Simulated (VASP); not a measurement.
# SbAs (rocksalt type) (Fm-3m) in VASP: further runs

The runs below take SbAs (rocksalt type) through single point, with PBE.

Program: VASP 6.6.1. These are calculated values, not measurements. Logs are shortened: lines on timing, memory, paths and dates and some standing lists are left out, and cuts for length are marked.

**1. The cell of the first run**

It takes space group Fm-3m (No. 225, cubic). The conventional cell has a = 5.849 Å, b = 5.849 Å, c = 5.849 Å, α = 90.00°, β = 90.00°, γ = 90.00°. Within 3.9 Å of Sb (site symmetry m-3m) lie 6 As at 2.92 Å. As (site symmetry m-3m) has 6 Sb at 2.92 Å within 3.9 Å.

**2. Single point, PBE**

INCAR reads:

```
PREC     = Accurate       # precision mode
ENCUT    = 500            # plane-wave cutoff, eV
EDIFF    = 1E-6           # SCF threshold, eV
ISMEAR   = -1             # smearing method
SIGMA    = 0.05           # smearing width, eV
LREAL    = False          # projectors in reciprocal space
LASPH    = True           # aspherical terms in the spheres
NELM     = 120            # most SCF steps
ALGO     = Normal         # electronic algorithm
ISIF     = 2              # what is computed and relaxed
LWAVE    = False          # write WAVECAR
LCHARG   = False          # write CHGCAR
GGA      = PE             # functional
NBANDS   = 12             # bands
GGA_COMPAT= False
```

KPOINTS reads:

```
regular mesh
0
Gamma
  13 13 13
```

POSCAR reads:

```
SbAs
1.0
    0.0000000000      2.9247419202      2.9247419202
    2.9247419202      0.0000000000      2.9247419202
    2.9247419202      2.9247419202      0.0000000000
Sb As
1 1
Direct
    0.0000000000      0.0000000000      0.0000000000
    0.5000000000      0.5000000000      0.5000000000
```

Potentials or basis: VASP PAW PBE potentials, release 64 (Sb, As).

The run is started by

```bash
$ cat potpaw_PBE.64/Sb/POTCAR potpaw_PBE.64/As/POTCAR > POTCAR
$ mpirun -np 1 vasp_std > vasp.out
```

OUTCAR:

```text
PREC = Accurate
   ENCUT = 500
   EDIFF = 1E-6
   ISMEAR = -1
   LREAL = False
   LASPH = True
   NELM = 120
   ISIF = 2
   GGA = PE

 ion  position               nearest neighbor table
   1  0.000  0.000  0.000-   2 2.92   2 2.92   2 2.92   2 2.92   2 2.92   2 2.92
   2  0.500  0.500  0.500-   1 2.92   1 2.92   1 2.92   1 2.92   1 2.92   1 2.92

  LATTYP: Found a face centered cubic cell.
 ALAT       =     5.8494838404

  Lattice vectors:

 A1 = (   0.0000000000,   2.9247419202,   2.9247419202)
 A2 = (   2.9247419202,   0.0000000000,   2.9247419202)
 A3 = (   2.9247419202,   2.9247419202,   0.0000000000)

Analysis of symmetry for initial positions (statically):
=====================================================================
 Subroutine PRICEL returns:
 Original cell was already a primitive cell.

 Routine SETGRP: Setting up the symmetry group for a
 face centered cubic supercell.

 Subroutine GETGRP returns: Found 48 space group operations
 (whereof 48 operations were pure point group operations)
 out of a pool of 48 trial point group operations.

The static configuration has the point symmetry O_h .

Analysis of symmetry for dynamics (positions and initial velocities):
=====================================================================
 Subroutine PRICEL returns:
 Original cell was already a primitive cell.

 Routine SETGRP: Setting up the symmetry group for a
 face centered cubic supercell.

 Subroutine GETGRP returns: Found 48 space group operations
 (whereof 48 operations were pure point group operations)
 out of a pool of 48 trial point group operations.

The dynamic configuration has the point symmetry O_h .

 Subroutine INISYM returns: Found 48 space group operations
 (whereof 48 operations are pure point group operations),
 and found     1 'primitive' translations

----------------------------------------------------------------------------------------

                                     Primitive cell

  volume of cell :      50.0372

  direct lattice vectors                    reciprocal lattice vectors
     0.000000000  2.924741920  2.924741920    -0.170955255  0.170955255  0.170955255
     2.924741920  0.000000000  2.924741920     0.170955255 -0.170955255  0.170955255
     2.924741920  2.924741920  0.000000000     0.170955255  0.170955255 -0.170955255

  length of vectors
     4.136209690  4.136209690  4.136209690     0.296103187  0.296103187  0.296103187

  position of ions in fractional coordinates (direct lattice)
     0.000000000  0.000000000  0.000000000
     0.500000000  0.500000000  0.500000000

  ion indices of the primitive-cell ions
   primitive index   ion index
                 1           1
                 2           2

----------------------------------------------------------------------------------------

 KPOINTS: regular mesh

Automatic generation of k-mesh.
 Grid dimensions read from file:
 generate k-points for:   13   13   13

 Generating k-lattice:

  Cartesian coordinates                     Fractional coordinates (reciprocal lattice)
    -0.013150404  0.013150404  0.013150404     0.076923077  0.000000000  0.000000000
     0.013150404 -0.013150404  0.013150404     0.000000000  0.076923077  0.000000000
     0.013150404  0.013150404 -0.013150404     0.000000000  0.000000000  0.076923077

  Length of vectors
     0.022777168  0.022777168  0.022777168

  Shift w.r.t. Gamma in fractional coordinates (k-lattice)
     0.000000000  0.000000000  0.000000000

 Subroutine IBZKPT returns following result:
 ===========================================

 Found     84 irreducible k-points:

 Following reciprocal coordinates:
            Coordinates               Weight
  0.000000  0.000000  0.000000      1.000000
  0.076923  0.000000  0.000000      8.000000
  0.153846  0.000000  0.000000      8.000000
  0.230769  0.000000  0.000000      8.000000
  0.307692  0.000000  0.000000      8.000000
  0.384615  0.000000  0.000000      8.000000
[... 16 lines left out ...]
  0.384615  0.153846  0.000000     24.000000
  0.461538  0.153846  0.000000     24.000000
 [... further k-points ...]
   k-points           NKPTS =     84   k-points in BZ     NKDIM =     84   number of bands    NBANDS=     12
   number of dos      NEDOS =    301   number of ions     NIONS =      2
   total plane-waves  NPLWV =  27000
   dimension x,y,z NGX =    30 NGY =   30 NGZ =   30
   dimension x,y,z NGXF=    60 NGYF=   60 NGZF=   60
   ions per type =               1   1
   NGX,Y,Z   is equivalent  to a cutoff of  12.06, 12.06, 12.06 a.u.
   NGXF,Y,Z  is equivalent  to a cutoff of  24.12, 24.12, 24.12 a.u.
 SYSTEM =  unknown system
   PREC   = accura    normal or accurate (medium, high low for compatibility)
   ISTART =      0    job   : 0-new  1-cont  2-samecut
   ICHARG =      2    charge: 1-file 2-atom 10-const
   ISPIN  =      1    spin polarized calculation?
   LNONCOLLINEAR =      F non collinear calculations
   LSORBIT =      F    spin-orbit coupling
   LASPH  =      T    aspherical Exc in radial PAW
   ENCUT  =  500.0 eV  36.75 Ry    6.06 a.u.   7.54  7.54  7.54*2*pi/ulx,y,z
   NELM   =    120;   NELMIN=  2; NELMDL= -5     # of ELM steps
   EDIFF  = 0.1E-05   stopping-criterion for ELM
   LREAL  =      F    real-space projection
   EDIFFG = 0.1E-04   stopping-criterion for IOM
   NSW    =      0    number of steps for IOM
   IBRION =     -1    ionic relax: 0-MD 1-quasi-New 2-CG
   NFREE  =      0    steps in history (QN), initial steepest desc. (CG)
   ISIF   =      2    stress and relaxation
   ISYM   =      2    0-nonsym 1-usesym 2-fastsym
   POTIM  = 0.5000    time-step for ionic-motion
   TEBEG  =    0.0;   TEEND  =   0.0 temperature during run
   PSTRESS=    0.0 pullay stress
   NELECT =      10.0000    total number of electrons
   NUPDOWN=      -1.0000    fix difference up-down
   EMIN   =  10.00;   EMAX   =-10.00  energy-range for DOS
   EFERMI =   0.00;   METHOD = LEGACY
   ISMEAR =    -1;   SIGMA  =   0.05  broadening in eV -4-tet -1-fermi 0-gaus
   EFERMI_NEDOS =   21; number of points for ismear=-14 and -15
   IALGO  =     38    algorithm
   IMIX   =      4    mixing-type and parameters
     AMIX     =   0.40;   BMIX     =  1.00
     AMIX_MAG =   1.60;   BMIX_MAG =  1.00
  volume/ion in A,a.u.               =      25.02       168.83
  Fermi-wavevector in a.u.,A,eV,Ry     =   0.957144  1.808740 12.464632  0.916125
  Thomas-Fermi vector in A             =   2.086136
   LORBIT       =      0    0 simple, 1 ext, 2 COOP (PROOUT), +10 PAW based schemes
   GGA     = PE    functional components
   LHFCALC =     F    Hartree Fock is set to
   AEXX    =    0.0000 exact exchange contribution
   IVDW    =     0    specifies the selected vdW correction
   LEPSILON=     F    determine dielectric tensor
   LRPA    =     F    only Hartree local field effects (RPA)
 non-spin polarized calculation
  energy-cutoff  :      500.00
  volume of cell :       50.04
 maximum number of plane-waves:      1295
   NGX = 15   NGY = 15   NGZ = 15

 number of electron      10.0000002 magnetization

 Free energy of the ion-electron system (eV)
  ---------------------------------------------------
  ext. energy  EPLUGINS =         0.00000000
  ---------------------------------------------------
  free energy    TOTEN  =        -8.71351497 eV

  energy without entropy =       -8.70707167  energy(sigma->0) =       -8.71029332

 E-fermi :   6.5877     XC(G=0):  -9.9246

 val. band max:        6.5821013645   @ k =   0.2308   0.1538   0.0769
 cond. band min:       6.6097958441   @ k =  -0.3077   0.0769   0.0000
 fundamental gap:      0.0276944796
 Fermi energy:         6.5877439977

 k-point     1 :       0.0000    0.0000    0.0000
  band No.  band energies     occupation
      1      -6.9288      2.00000
      2       1.5795      2.00000
      3       4.8240      2.00000
      4       4.8240      2.00000
      5       4.8240      2.00000
      6      10.2417      0.00000
      7      10.2417      0.00000
      8      10.2417      0.00000
      9      11.9230      0.00000
     10      11.9230      0.00000
     11      11.9230      0.00000
     12      14.2041      0.00000

 k-point     2 :       0.0769    0.0000    0.0000
  band No.  band energies     occupation
      1      -6.8595      2.00000
      2       1.2477      2.00000
      3       4.8353      2.00000
      4       4.8353      2.00000
      5       5.0218      2.00000
      6       9.8954      0.00000
      7       9.8954      0.00000
      8       9.9731      0.00000
      9      11.8665      0.00000
     10      12.0655      0.00000
     11      12.0655      0.00000
     12      14.6602      0.00000

 k-point     3 :       0.1538    0.0000    0.0000
  band No.  band energies     occupation
      1      -6.6526      2.00000
      2       0.4595      2.00000
      3       4.8756      2.00000
      4       4.8756      2.00000
      5       5.4140      2.00000
      6       9.1494      0.00000
      7       9.1494      0.00000
      8       9.3713      0.00000
      9      11.9022      0.00000
     10      12.4750      0.00000
     11      12.4750      0.00000
     12      15.7434      0.00000
[... 286 lines left out ...]
 k-point    23 :       0.3846    0.1538    0.0000
  band No.  band energies     occupation
      1      -5.4532      2.00000
      2      -1.7786      2.00000
      3       4.0020      2.00000
      4       4.1131      2.00000
      5       4.6278      2.00000
      6       8.5293      0.00000
      7       9.0759      0.00000
      8       9.5644      0.00000
      9      11.5036      0.00000
     10      15.5269      0.00000
     11      15.9183      0.00000
     12      17.7647      0.00000

 k-point    24 :       0.4615    0.1538    0.0000
  band No.  band energies     occupation
      1      -4.8856      2.00000
      2      -2.6290      2.00000
      3       3.7115      2.00000
      4       4.1768      2.00000
      5       4.7068      2.00000
      6       8.4218      0.00000
      7       8.5571      0.00000
      8       9.4555      0.00000
      9      12.4502      0.00000
     10      16.3853      0.00000
     11      17.0298      0.00000
     12      17.1062      0.00000

 [... further k-points ...]

------------------------ aborting loop because EDIFF is reached ----------------------------------------

  FORCE on cell =-STRESS in cart. coord.  units (eV):
  Direction    XX          YY          ZZ          XY          YZ          ZX
  --------------------------------------------------------------------------------------
  -------------------------------------------------------------------------------------
  Total        0.0014387      0.0014387      0.0014387      0.0000000      0.0000000     -0.0000000
  in kB        0.0460674      0.0460674      0.0460674      0.0000000      0.0000000     -0.0000000
  external PRESSURE =       0.0460674 kB  Pullay stress =       0.0000000 kB

 VOLUME and BASIS-vectors are now :
 -----------------------------------------------------------------------------
  energy-cutoff  :      500.00
  volume of cell :       50.04
      direct lattice vectors                 reciprocal lattice vectors
     0.000000000  2.924741920  2.924741920    -0.170955255  0.170955255  0.170955255
     2.924741920  0.000000000  2.924741920     0.170955255 -0.170955255  0.170955255
     2.924741920  2.924741920  0.000000000     0.170955255  0.170955255 -0.170955255

 POSITION                                       TOTAL-FORCE (eV/Angst)
 -----------------------------------------------------------------------------------
      0.00000      0.00000      0.00000        -0.000000      0.000000      0.000000
      2.92474      2.92474      2.92474         0.000000      0.000000     -0.000000
 -----------------------------------------------------------------------------------
    total drift:                               -0.000000     -0.000000      0.000000

  FREE ENERGIE OF THE ION-ELECTRON SYSTEM (eV)
  ---------------------------------------------------
  free  energy   TOTEN  =        -8.7135149707 eV

  energy  without entropy=       -8.7070716714  energy(sigma->0) =       -8.71029332
```

Wall time 66 s (1 thread of Intel Xeon 8481C, shared host); peak memory 0.2 GiB.

What came out:

```
Free energy            : -8.7135 eV
Pressure               : 0.0 GPa
Band gap on the k mesh : zero (bands 5 and 6 overlap by 0.26 eV)
```

Caveat: semilocal functionals underestimate gaps, and a narrow one can read as zero; spin-orbit coupling is left out, which moves the levels of the heavy elements.

(Continued in part 2 of 2.)

The gap in the log of VASP goes by the Fermi energy; the results here count the filled bands.